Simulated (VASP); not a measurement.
Method: PBE GGA, VASP's PBE PAW potentials (set 64) (plane waves; VASP).

A VASP calculation is set up with these files.

INCAR:
```
SYSTEM = HfS2
PREC = Accurate; ENCUT = 520; LREAL = .FALSE.
LASPH = .TRUE.
EDIFF = 1E-7; NELM = 100; ALGO = Normal
LMAXMIX = 6
ISMEAR = -5
GGA = PE
ISIF = 2
LWAVE = .FALSE.; LCHARG = .TRUE.; LORBIT = 11
NEDOS = 601
```

KPOINTS:
```
Automatic mesh
0
G
  8 8 4
```

POSCAR:
```
HfS2
3.6487850
  0.5000000469  -0.8660254251   0.0000000000
  0.5000000469   0.8660254251   0.0000000000
  0.0000000000   0.0000000000   1.7830783533
Hf S
1 2
Cartesian
  0.0000000000   0.0000000000   0.0000000000
  0.5000000469   0.2886757191   0.3951044864
  0.5000000469  -0.2886757191   1.3879738669
```

POTCAR, in this order: Hf_pv S (PBE.64 set). Program: vasp_std.

**Question.** What will the output report for the number of irreducible k-points (NKPTS), largest plane-wave count, number of space-group operations, FFT grid (NGX, NGY, NGZ)?

**Answer.** 
```yaml
number of irreducible k-points (NKPTS): 35
largest_plane_wave_count: 2040
number_of_space_group_operations: 12
FFT grid (NGX, NGY, NGZ): 28 × 28 × 48
```

The compound is HfS2 in the 1T layered structure. It was relaxed first, which changed the volume by +12 %.
